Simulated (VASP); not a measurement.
Consider the following.

```
CELL_PARAMETERS angstrom
      4.22501     0.00000     0.00000
     -2.11251     3.65897     0.00000
      0.00000     0.00000    35.82720
ATOMIC_POSITIONS crystal
  Cd 0.66667 0.33333 0.80015
  Cd 0.33333 0.66667 0.19985
  Cd 0.00000 0.00000 0.40006
  Cd 0.00000 0.00000 0.59994
  Cd 0.00000 0.00000 0.00000
  I  0.66667 0.33333 0.95268
  I  0.33333 0.66667 0.04732
  I  0.66667 0.33333 0.15256
  I  0.33333 0.66667 0.84744
  I  0.33333 0.66667 0.44731
  I  0.66667 0.33333 0.55269
  I  0.66667 0.33333 0.35268
  I  0.33333 0.66667 0.64732
  I  0.00000 0.00000 0.75280
  I  0.00000 0.00000 0.24720
```

Calculation: PBE GGA, VASP's PBE PAW potentials (set 64) (plane waves; VASP). Numerical set-up: LREAL = Auto, 300 eV cut-off, 7×7×1 Γ-centred mesh, Gaussian smearing of 0.020 eV, potentials Cd I.

At this cut-off the stress carries a Pulay error, which pulls relaxed volumes low.

### Question
Give the stress tensor in GPa (positive for a compressed cell).

### Answer

```
2.39  0.00  0.00
0.00  2.39  0.00
0.00  0.00  2.13
```
The pressure is its mean diagonal, 2.30 GPa.

The structure comes from a computed database's CdI2 entry; how it stands against other phases isn't given here. The cell was not relaxed at this level.
